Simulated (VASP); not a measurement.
CdTe (zinc blende) is relaxed at rising pressure, each step from the one before. Symmetry mostly holds the structure type, and other phases were not tried. The mesh follows the cell, and a change of mesh leaves a small step in the series.

```cif
data_Cd4Te4
_chemical_formula_sum 'Cd4 Te4'
_space_group_name_H-M_alt 'F-43m'
_space_group_IT_number 216
_space_group_name_Hall 'F -4 2 3'
_cell_length_a 6.50191
_cell_length_b 6.50191
_cell_length_c 6.50191
_cell_angle_alpha 90.000
_cell_angle_beta 90.000
_cell_angle_gamma 90.000
loop_
_atom_site_label
_atom_site_type_symbol
_atom_site_symmetry_multiplicity
_atom_site_Wyckoff_symbol
_atom_site_fract_x
_atom_site_fract_y
_atom_site_fract_z
_atom_site_occupancy
Cd1 Cd 4 a 0.00000 0.00000 0.00000 1
Te1 Te 4 d 0.75000 0.75000 0.75000 1
```
(The calculation used a cell of 2 atoms; values per cell refer to that cell.)

All values below come from PBEsol GGA, VASP's PBE PAW potentials (set 64) (plane waves; VASP). Numerical set-up: 500 eV cut-off, 7×7×7 Γ-centred mesh, Gaussian smearing of 0.050 eV, potentials Cd Te.

Unless said otherwise, spin-orbit coupling is left out, though it shifts the bands of the heavy elements here.

```csv
P (GPa),V (Å³/atom),H − H(0) (eV/atom),space group,gap on the mesh (eV),k-mesh
0,34.36,0.000,F-43m,0.63,7×7×7
5,31.16,1.017,F-43m,0.93,7×7×7
10,29.15,1.954,F-43m,1.14,8×8×8
20,___,___,F-43m,1.44,8×8×8
30,___,___,F-43m,1.56,8×8×8
45,22.77,7.488,F-43m,1.28,8×8×8
```

Problem. Complete the blanks.

Solution. 
- 20, V (Å³/atom): 26.44
- 20, H − H(0) (eV/atom): 3.682
- 30, V (Å³/atom): 24.64
- 30, H − H(0) (eV/atom): 5.273

Pressures at which the relaxation failed are left out.

The compound is CdTe in the zinc blende structure.
